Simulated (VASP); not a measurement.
# AlSi2Cl (P3m1) in VASP: reference runs

How does AlSi2Cl come out in PBE? The cell is run as given.

Program: VASP 6.6.1. These are calculated values, not measurements. Logs are shortened: lines on timing, memory, paths and dates and some standing lists are left out, and cuts for length are marked.

## (1) The crystal as given

The structure is trigonal, space group P3m1 (No. 156). The conventional cell has a = 3.751 Å, b = 3.751 Å, c = 5.902 Å, α = 90.00°, β = 90.00°, γ = 120.00°. Al (site symmetry 3m) has 4 Si at 2.25 to 2.27 Å as nearest neighbours. Si (site symmetry 3m) has 3 Al at 2.27 Å as nearest neighbours. Around Si (site symmetry 3m) lie 1 Al at 2.25 Å and 3 Cl at 2.57 Å. Around Cl (site symmetry 3m) lie 6 Si at 2.57 to 2.69 Å.

The cell was built by a generator and needn't be a form met in nature.

## (2) Single point, PBE

The input, INCAR:

```
PREC = Accurate ; ENCUT = 520
EDIFF = 1E-7 ; ISMEAR = -1
SIGMA = 0.05 ; LREAL = False
LASPH = True ; NELM = 80
ALGO = Normal ; ISIF = 2
LWAVE = False ; LCHARG = False
GGA = PE ; NBANDS = 17
```

The input, KPOINTS:

```
Automatic mesh
0
Gamma
  8 8 5
```

The input, POSCAR:

```
AlSi2Cl
1.0
    3.7505637700      0.0000000000      0.0000000000
   -1.8752818900      3.2480835000      0.0000000000
    0.0000000000      0.0000000000      5.9023041100
Al Si Cl
1 2 1
Direct
    0.6666666700      0.3333333300      0.1846080300
    0.3333333300      0.6666666700      0.0702757900
    0.6666666700      0.3333333300      0.5662783400
    0.0000000000      0.0000000000      0.7997378700
```

Potentials or basis: VASP PAW PBE potentials, release 64 (Al, Si, Cl).

Started as:

```console
$ cat potpaw_PBE.64/Al/POTCAR potpaw_PBE.64/Si/POTCAR potpaw_PBE.64/Cl/POTCAR > POTCAR
$ mpirun -np 1 vasp_std > vasp.out
```

OUTCAR:

```text
PREC = Accurate
   ENCUT = 520
   EDIFF = 1E-7
   ISMEAR = -1
   LREAL = False
   LASPH = True
   NELM = 80
   ISIF = 2
   GGA = PE

 ion  position               nearest neighbor table
   1  0.667  0.333  0.185-   3 2.25   2 2.27   2 2.27   2 2.27
   2  0.333  0.667  0.070-   1 2.27   1 2.27   1 2.27   4 2.69   4 2.69   4 2.69
   3  0.667  0.333  0.566-   1 2.25   4 2.57   4 2.57   4 2.57
   4  0.000  0.000  0.800-   3 2.57   3 2.57   3 2.57   2 2.69   2 2.69   2 2.69

  LATTYP: Found a hexagonal cell.
 ALAT       =     3.7505637700
 C/A-ratio  =     1.5737111730

  Lattice vectors:

 A1 = (   3.7505637700,   0.0000000000,   0.0000000000)
 A2 = (  -1.8752818900,   3.2480835000,   0.0000000000)
 A3 = (   0.0000000000,   0.0000000000,   5.9023041100)

Analysis of symmetry for initial positions (statically):
=====================================================================
 Subroutine PRICEL returns:
 Original cell was already a primitive cell.

 Routine SETGRP: Setting up the symmetry group for a
 hexagonal supercell.

 Subroutine GETGRP returns: Found  6 space group operations
 (whereof  6 operations were pure point group operations)
 out of a pool of 24 trial point group operations.

The static configuration has the point symmetry C_3v.

Analysis of symmetry for dynamics (positions and initial velocities):
=====================================================================
 Subroutine PRICEL returns:
 Original cell was already a primitive cell.

 Routine SETGRP: Setting up the symmetry group for a
 hexagonal supercell.

 Subroutine GETGRP returns: Found  6 space group operations
 (whereof  6 operations were pure point group operations)
 out of a pool of 24 trial point group operations.

The dynamic configuration has the point symmetry C_3v.

 Subroutine INISYM returns: Found  6 space group operations
 (whereof  6 operations are pure point group operations),
 and found     1 'primitive' translations

----------------------------------------------------------------------------------------

                                     Primitive cell

  volume of cell :      71.9027

  direct lattice vectors                    reciprocal lattice vectors
     3.750563770  0.000000000  0.000000000     0.266626582  0.153936930  0.000000000
    -1.875281890  3.248083500  0.000000000     0.000000000  0.307873859  0.000000000
     0.000000000  0.000000000  5.902304110     0.000000000  0.000000000  0.169425360

  length of vectors
[... 89 lines left out ...]
   NSW    =      0    number of steps for IOM
   IBRION =     -1    ionic relax: 0-MD 1-quasi-New 2-CG
   NFREE  =      0    steps in history (QN), initial steepest desc. (CG)
   ISIF   =      2    stress and relaxation
   ISYM   =      2    0-nonsym 1-usesym 2-fastsym
   POTIM  = 0.5000    time-step for ionic-motion
   TEBEG  =    0.0;   TEEND  =   0.0 temperature during run
   PSTRESS=    0.0 pullay stress
   NELECT =      18.0000    total number of electrons
   NUPDOWN=      -1.0000    fix difference up-down
   EMIN   =  10.00;   EMAX   =-10.00  energy-range for DOS
   EFERMI =   0.00;   METHOD = LEGACY
   ISMEAR =    -1;   SIGMA  =   0.05  broadening in eV -4-tet -1-fermi 0-gaus
   EFERMI_NEDOS =   21; number of points for ismear=-14 and -15
   IALGO  =     38    algorithm
   IMIX   =      4    mixing-type and parameters
     AMIX     =   0.40;   BMIX     =  1.00
     AMIX_MAG =   1.60;   BMIX_MAG =  1.00
  volume/ion in A,a.u.               =      17.98       121.31
  Fermi-wavevector in a.u.,A,eV,Ry     =   1.031772  1.949767 14.484139  1.064554
  Thomas-Fermi vector in A             =   2.165937
   LORBIT       =      0    0 simple, 1 ext, 2 COOP (PROOUT), +10 PAW based schemes
   GGA     = PE    functional components
   LHFCALC =     F    Hartree Fock is set to
   AEXX    =    0.0000 exact exchange contribution
   IVDW    =     0    specifies the selected vdW correction
   LEPSILON=     F    determine dielectric tensor
   LRPA    =     F    only Hartree local field effects (RPA)
 non-spin polarized calculation
  energy-cutoff  :      520.00
  volume of cell :       71.90
 maximum number of plane-waves:      1947
   NGX = 13   NGY = 13   NGZ = 21

 number of electron      17.9999998 magnetization

 Free energy of the ion-electron system (eV)
  ---------------------------------------------------
  ext. energy  EPLUGINS =         0.00000000
  ---------------------------------------------------
  free energy    TOTEN  =       -12.49526447 eV

  energy without entropy =      -12.48073914  energy(sigma->0) =      -12.48800181

 E-fermi :   6.9707     XC(G=0):  -9.9803

 val. band max:        6.9567536323   @ k =   0.3750   0.1250   0.0000
 cond. band min:       6.9746978792   @ k =   0.3750   0.1250   0.4000
 fundamental gap:      0.0179442470
 Fermi energy:         6.9707185560

 k-point     1 :       0.0000    0.0000    0.0000
  band No.  band energies     occupation
      1     -11.3488      2.00000
      2      -3.0742      2.00000
      3      -2.1466      2.00000
      4       1.3991      2.00000
      5       1.3991      2.00000
      6       4.0493      2.00000
[... 457 lines left out ...]
      4      -0.3352      2.00000
      5       0.9196      2.00000
      6       1.8122      2.00000
[... 9 lines left out ...]
     16      14.3283      0.00000
     17      15.0102      0.00000

 [... further k-points ...]

------------------------ aborting loop because EDIFF is reached ----------------------------------------

  FORCE on cell =-STRESS in cart. coord.  units (eV):
  Direction    XX          YY          ZZ          XY          YZ          ZX
  --------------------------------------------------------------------------------------
  -------------------------------------------------------------------------------------
  Total        9.6491984      9.6491983      8.4425685     -0.0000000      0.0000000      0.0000000
  in kB      215.0089287    215.0089283    188.1221163     -0.0000003      0.0000000      0.0000000
  external PRESSURE =     206.0466577 kB  Pullay stress =       0.0000000 kB

 VOLUME and BASIS-vectors are now :
 -----------------------------------------------------------------------------
  energy-cutoff  :      520.00
  volume of cell :       71.90
      direct lattice vectors                 reciprocal lattice vectors
     3.750563770  0.000000000  0.000000000     0.266626582  0.153936930  0.000000000
    -1.875281890  3.248083500  0.000000000     0.000000000  0.307873859  0.000000000
     0.000000000  0.000000000  5.902304110     0.000000000  0.000000000  0.169425360

 POSITION                                       TOTAL-FORCE (eV/Angst)
 -----------------------------------------------------------------------------------
      1.87528      1.08269      1.08961        -0.000000     -0.000000     -0.210602
     -0.00000      2.16539      0.41479         0.000000     -0.000000      0.650342
      1.87528      1.08269      3.34235         0.000000      0.000000      1.480336
      0.00000      0.00000      4.72030        -0.000000     -0.000000     -1.920075
 -----------------------------------------------------------------------------------
    total drift:                               -0.000000      0.000000     -0.000071

  FREE ENERGIE OF THE ION-ELECTRON SYSTEM (eV)
  ---------------------------------------------------
  free  energy   TOTEN  =       -12.4952644732 eV

  energy  without entropy=      -12.4807391418  energy(sigma->0) =      -12.48800181
```

Wall time 27 s (1 thread of Intel Xeon Platinum 8559C (Emerald Rapids), shared host); peak memory 0.2 GiB.

What came out:

* Free energy: -12.4953 eV
* Pressure: 20.6 GPa
* Largest force: 1.920 eV/Å
* Band gap on the k mesh: none (metal or under the smearing width)

Forces in eV/Å, atoms in the order of the input:
```
Al   0.000  0.000 -0.211
Si   0.000  0.000  0.650
Si   0.000  0.000  1.480
Cl   0.000  0.000 -1.920
```

Levels at points of the mesh, in eV from the Fermi level:
```tsv
k point	band 7	band 8	band 9	band 10	band 11	band 12
(0.00, 0.00, 0.00)	-2.76	-0.14	-0.14	2.49	2.49	3.01
(0.50, 0.00, 0.00)	-4.10	-0.80	-0.64	-0.10	1.29	2.13
```

Caveat: so large a pressure means that the cell lies far from this level's equilibrium, or that cutoff or potentials fall short; forces of over 1 eV/Å show positions far from the minimum, so gaps and moduli don't describe the material at rest.
